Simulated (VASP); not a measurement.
# Cd2TeS (alpha-NaFeO2 type (invented)) (R-3m) in VASP: single point with PBE

Aim: the single point of Cd2TeS (alpha-NaFeO2 type (invented)) with PBE.

Program: VASP 6.6.1. These are calculated values, not measurements. Logs are shortened: lines on timing, memory, paths and dates and some standing lists are left out, and cuts for length are marked.

## Step 1: The cell of the first run

It takes space group R-3m (No. 166, trigonal). Conventional cell: a = 4.088 Å, b = 4.088 Å, c = 20.422 Å, α = 90.00°, β = 90.00°, γ = 120.00°. Within 3.7 Å of S (site symmetry -3m) lie 6 Cd at 2.81 Å. Te (site symmetry -3m) has 6 Cd at 3.02 Å within 4.0 Å. Within 3.7 Å of Cd (site symmetry 3m) lie 3 S at 2.81 Å and 3 Te at 3.02 Å.

## Step 2: Single point, PBE

INCAR reads:

```
SYSTEM = Cd2TeS
ALGO = Normal ; EDIFF = 1E-6
ENCUT = 520 ; GGA = PE
ISIF = 2 ; ISMEAR = 0
LASPH = .TRUE. ; LCHARG = .FALSE.
LREAL = .FALSE. ; LWAVE = .FALSE.
NBANDS = 26 ; NELM = 100
PREC = Accurate ; SIGMA = 0.1
```

KPOINTS reads:

```
k-points
0
G
  12 12 12
  0 0 0
```

POSCAR reads:

```
Cd2TeS
1.0
    2.0438916506      1.1800415599      6.8073337991
   -2.0438916506      1.1800415599      6.8073337991
    0.0000000000     -2.3600826242      6.8073338850
S Te Cd
1 1 2
Direct
    1.0000000000      0.0000000000      0.0000000000
    0.5000000000      0.5000000000      0.5000000000
    0.2589630375      0.2589630375      0.2589630375
    0.7410369625      0.7410369625      0.7410369625
```

Potentials or basis: VASP PAW PBE potentials, release 64 (S, Te, Cd).

Run with:

```bash
> cat potpaw_PBE.64/S/POTCAR potpaw_PBE.64/Te/POTCAR potpaw_PBE.64/Cd/POTCAR > POTCAR
> mpirun -np 1 vasp_std > vasp.out
```

OUTCAR:

```text
SYSTEM = Cd2TeS
   EDIFF = 1E-6
   ENCUT = 520
   GGA = PE
   ISIF = 2
   ISMEAR = 0
   LASPH = .TRUE.
   LREAL = .FALSE.
   NELM = 100
   PREC = Accurate

 ion  position               nearest neighbor table
   1  0.000  0.000  0.000-   4 2.81   4 2.81   3 2.81   3 2.81   4 2.81   3 2.81
   2  0.500  0.500  0.500-   3 3.02   3 3.02   4 3.02   4 3.02   3 3.02   4 3.02
   3  0.259  0.259  0.259-   1 2.81   1 2.81   1 2.81   2 3.02   2 3.02   2 3.02
   4  0.741  0.741  0.741-   1 2.81   1 2.81   1 2.81   2 3.02   2 3.02   2 3.02

  LATTYP: Found a trigonal (rhomboedric) cell.
 ALAT       =     7.2048445240
 COS(alpha) =     0.8390479517

  Lattice vectors:

 A1 = (   2.0438916506,   1.1800415599,   6.8073337991)
 A2 = (  -2.0438916506,   1.1800415599,   6.8073337991)
 A3 = (   0.0000000000,  -2.3600826242,   6.8073338850)

Analysis of symmetry for initial positions (statically):
=====================================================================
 Subroutine PRICEL returns:
 Original cell was already a primitive cell.

 Routine SETGRP: Setting up the symmetry group for a
 trigonal (rhombohedral) supercell.

 Subroutine GETGRP returns: Found 12 space group operations
 (whereof 12 operations were pure point group operations)
 out of a pool of 12 trial point group operations.

The static configuration has the point symmetry D_3d.

Analysis of symmetry for dynamics (positions and initial velocities):
=====================================================================
 Subroutine PRICEL returns:
 Original cell was already a primitive cell.

 Routine SETGRP: Setting up the symmetry group for a
 trigonal (rhombohedral) supercell.

 Subroutine GETGRP returns: Found 12 space group operations
 (whereof 12 operations were pure point group operations)
 out of a pool of 12 trial point group operations.

The dynamic configuration has the point symmetry D_3d.

 Subroutine INISYM returns: Found 12 space group operations
 (whereof 12 operations are pure point group operations),
 and found     1 'primitive' translations

----------------------------------------------------------------------------------------

                                     Primitive cell

  volume of cell :      98.5107

  direct lattice vectors                    reciprocal lattice vectors
     2.043891651  1.180041560  6.807333799     0.244631363  0.141237984  0.048966794
    -2.043891651  1.180041560  6.807333799    -0.244631363  0.141237984  0.048966794
     0.000000000 -2.360082624  6.807333885     0.000000000 -0.282475965  0.048966804

  length of vectors
     7.204844524  7.204844524  7.204844524     0.286688714  0.286688714  0.286688714

  position of ions in fractional coordinates (direct lattice)
     0.000000000  0.000000000  0.000000000
     0.500000000  0.500000000  0.500000000
     0.258963038  0.258963038  0.258963038
     0.741036962  0.741036962  0.741036962

  ion indices of the primitive-cell ions
   primitive index   ion index
                 1           1
                 2           2
                 3           3
                 4           4

----------------------------------------------------------------------------------------

 KPOINTS: k-points

Automatic generation of k-mesh.
 Grid dimensions read from file:
 generate k-points for:   12   12   12

 Generating k-lattice:

  Cartesian coordinates                     Fractional coordinates (reciprocal lattice)
     0.020385947  0.011769832  0.004080566     0.083333333  0.000000000  0.000000000
    -0.020385947  0.011769832  0.004080566     0.000000000  0.083333333  0.000000000
     0.000000000 -0.023539664  0.004080567    -0.000000000 -0.000000000  0.083333333

  Length of vectors
     0.023890726  0.023890726  0.023890726

  Shift w.r.t. Gamma in fractional coordinates (k-lattice)
     0.000000000  0.000000000  0.000000000

 Subroutine IBZKPT returns following result:
 ===========================================

 Found    189 irreducible k-points:

 Following reciprocal coordinates:
            Coordinates               Weight
  0.000000  0.000000  0.000000      1.000000
  0.083333  0.000000  0.000000      6.000000
  0.166667  0.000000 -0.000000      6.000000
  0.250000  0.000000 -0.000000      6.000000
  0.333333  0.000000 -0.000000      6.000000
  0.416667  0.000000  0.000000      6.000000
[... 16 lines left out ...]
  0.500000  0.166667 -0.000000     12.000000
 -0.416667  0.166667 -0.000000     12.000000
 [... further k-points ...]
   k-points           NKPTS =    189   k-points in BZ     NKDIM =    189   number of bands    NBANDS=     26
   number of dos      NEDOS =    301   number of ions     NIONS =      4
   total plane-waves  NPLWV = 157464
   dimension x,y,z NGX =    54 NGY =   54 NGZ =   54
   dimension x,y,z NGXF=   108 NGYF=  108 NGZF=  108
   ions per type =               1   1   2
   NGX,Y,Z   is equivalent  to a cutoff of  12.46, 12.46, 12.46 a.u.
   NGXF,Y,Z  is equivalent  to a cutoff of  24.92, 24.92, 24.92 a.u.
 SYSTEM =  Cd2TeS
   PREC   = accura    normal or accurate (medium, high low for compatibility)
   ISTART =      0    job   : 0-new  1-cont  2-samecut
   ICHARG =      2    charge: 1-file 2-atom 10-const
   ISPIN  =      1    spin polarized calculation?
   LNONCOLLINEAR =      F non collinear calculations
   LSORBIT =      F    spin-orbit coupling
   LASPH  =      T    aspherical Exc in radial PAW
   ENCUT  =  520.0 eV  38.22 Ry    6.18 a.u.  13.40 13.40 13.40*2*pi/ulx,y,z
   NELM   =    100;   NELMIN=  2; NELMDL= -5     # of ELM steps
   EDIFF  = 0.1E-05   stopping-criterion for ELM
   LREAL  =      F    real-space projection
   EDIFFG = 0.1E-04   stopping-criterion for IOM
   NSW    =      0    number of steps for IOM
   IBRION =     -1    ionic relax: 0-MD 1-quasi-New 2-CG
   NFREE  =      0    steps in history (QN), initial steepest desc. (CG)
   ISIF   =      2    stress and relaxation
   ISYM   =      2    0-nonsym 1-usesym 2-fastsym
   POTIM  = 0.5000    time-step for ionic-motion
   TEBEG  =    0.0;   TEEND  =   0.0 temperature during run
   PSTRESS=    0.0 pullay stress
   NELECT =      36.0000    total number of electrons
   NUPDOWN=      -1.0000    fix difference up-down
   EMIN   =  10.00;   EMAX   =-10.00  energy-range for DOS
   EFERMI =   0.00;   METHOD = LEGACY
   ISMEAR =     0;   SIGMA  =   0.10  broadening in eV -4-tet -1-fermi 0-gaus
   EFERMI_NEDOS =   21; number of points for ismear=-14 and -15
   IALGO  =     38    algorithm
   IMIX   =      4    mixing-type and parameters
     AMIX     =   0.40;   BMIX     =  1.00
     AMIX_MAG =   1.60;   BMIX_MAG =  1.00
  volume/ion in A,a.u.               =      24.63       166.20
  Fermi-wavevector in a.u.,A,eV,Ry     =   1.170437  2.211804 18.638915  1.369922
  Thomas-Fermi vector in A             =   2.306895
   LORBIT       =      0    0 simple, 1 ext, 2 COOP (PROOUT), +10 PAW based schemes
   GGA     = PE    functional components
   LHFCALC =     F    Hartree Fock is set to
   AEXX    =    0.0000 exact exchange contribution
   IVDW    =     0    specifies the selected vdW correction
   LEPSILON=     F    determine dielectric tensor
   LRPA    =     F    only Hartree local field effects (RPA)
 non-spin polarized calculation
 Gauss-broadening in eV      SIGMA  =   0.10
  energy-cutoff  :      520.00
  volume of cell :       98.51
 maximum number of plane-waves:      2689
 NGX is ok and might be reduce to    54
   NGX = 27   NGY = 27   NGZ = 27

 number of electron      35.9999999 magnetization

 Free energy of the ion-electron system (eV)
  ---------------------------------------------------
  ext. energy  EPLUGINS =         0.00000000
  ---------------------------------------------------
  free energy    TOTEN  =       -10.14751269 eV

  energy without entropy =      -10.14318904  energy(sigma->0) =      -10.14535086

 E-fermi :   3.8387     XC(G=0):  -9.9802

 val. band max:        3.8264068663   @ k =   0.4167   0.2500   0.2500
 cond. band min:       3.8389842801   @ k =   0.5000   0.5000   0.3333
 fundamental gap:      0.0125774139
 Fermi energy:         3.8386504816

 k-point     1 :       0.0000    0.0000    0.0000
  band No.  band energies     occupation
      1      -9.0461      2.00000
      2      -7.3749      2.00000
      3      -4.7644      2.00000
      4      -4.7644      2.00000
      5      -4.6737      2.00000
      6      -4.5580      2.00000
[... 18 lines left out ...]
     25      11.5948      0.00000
     26      11.5948      0.00000

 k-point     2 :       0.0833    0.0000    0.0000
  band No.  band energies     occupation
      1      -9.0118      2.00000
      2      -7.3625      2.00000
      3      -4.7550      2.00000
      4      -4.7208      2.00000
      5      -4.6577      2.00000
      6      -4.5748      2.00000
[... 18 lines left out ...]
     25      11.1892      0.00000
     26      11.4537      0.00000

 k-point     3 :       0.1667    0.0000   -0.0000
  band No.  band energies     occupation
      1      -8.9194      2.00000
      2      -7.3171      2.00000
      3      -4.7309      2.00000
      4      -4.6535      2.00000
      5      -4.6281      2.00000
      6      -4.5849      2.00000
[... 18 lines left out ...]
     25      10.9454      0.00000
     26      11.1595      0.00000

 k-point     4 :       0.2500    0.0000   -0.0000
  band No.  band energies     occupation
      1      -8.7975      2.00000
      2      -7.2253      2.00000
      3      -4.7036      2.00000
      4      -4.6711      2.00000
      5      -4.6102      2.00000
      6      -4.5785      2.00000
[... 18 lines left out ...]
     25      10.8976      0.00000
     26      11.0637      0.00000
[... 496 lines left out ...]
      1      -8.6412      2.00000
      2      -7.0439      2.00000
      3      -4.6996      2.00000
      4      -4.6306      2.00000
      5      -4.6201      2.00000
      6      -4.5833      2.00000
[... 18 lines left out ...]
     25      10.8317      0.00000
     26      11.2103      0.00000

 k-point    23 :       0.5000    0.1667   -0.0000
  band No.  band energies     occupation
      1      -8.5779      2.00000
      2      -6.9315      2.00000
      3      -4.7066      2.00000
      4      -4.6190      2.00000
      5      -4.5860      2.00000
      6      -4.5528      2.00000
[... 18 lines left out ...]
     25      10.6706      0.00000
     26      11.7451      0.00000

 k-point    24 :      -0.4167    0.1667   -0.0000
  band No.  band energies     occupation
      1      -8.5553      2.00000
      2      -6.8895      2.00000
      3      -4.7181      2.00000
      4      -4.6213      2.00000
      5      -4.5851      2.00000
      6      -4.5687      2.00000
[... 18 lines left out ...]
     25      10.3594      0.00000
     26      11.9618      0.00000

 [... further k-points ...]
[... 5 lines left out ...]
  --------------------------------------------------------------------------------------
  -------------------------------------------------------------------------------------
  Total        0.1544748      0.1544748      0.1726822      0.0000000      0.0000000      0.0000000
  in kB        2.5123765      2.5123765      2.8085019      0.0000000      0.0000000      0.0000000
  external PRESSURE =       2.6110850 kB  Pullay stress =       0.0000000 kB

 VOLUME and BASIS-vectors are now :
 -----------------------------------------------------------------------------
  energy-cutoff  :      520.00
  volume of cell :       98.51
      direct lattice vectors                 reciprocal lattice vectors
     2.043891651  1.180041560  6.807333799     0.244631363  0.141237984  0.048966794
    -2.043891651  1.180041560  6.807333799    -0.244631363  0.141237984  0.048966794
     0.000000000 -2.360082624  6.807333885     0.000000000 -0.282475965  0.048966804

 POSITION                                       TOTAL-FORCE (eV/Angst)
 -----------------------------------------------------------------------------------
      0.00000      0.00000      0.00000         0.000000      0.000000      0.000000
      0.00000      0.00000     10.21100        -0.000000      0.000000      0.000000
      0.00000      0.00000      5.28854         0.000000     -0.000000     -0.002629
      0.00000      0.00000     15.13346         0.000000      0.000000      0.002629
 -----------------------------------------------------------------------------------
    total drift:                               -0.000000     -0.000000      0.000000

  FREE ENERGIE OF THE ION-ELECTRON SYSTEM (eV)
  ---------------------------------------------------
  free  energy   TOTEN  =       -10.1475126893 eV

  energy  without entropy=      -10.1431890360  energy(sigma->0) =      -10.14535086
```

Run time: 28 min. Hardware: 1 thread of AMD EPYC 7R43 (Zen 3), shared host; peak memory 0.67 GiB.

What came out:

```yaml
Free_energy: -10.1475 eV
Pressure: 0.3 GPa
Band_gap_on_the_k_mesh: zero (band 18 reaches 4.05 eV, above the bottom of band 19 at 3.38 eV)
```

Forces in eV/Å, atoms in the order of the input:
```
S    0.000  0.000  0.000
Te   0.000  0.000  0.000
Cd   0.000  0.000 -0.003
Cd   0.000  0.000  0.003
```

Caveat: spin-orbit coupling is left out, which moves the levels of the heavy elements.
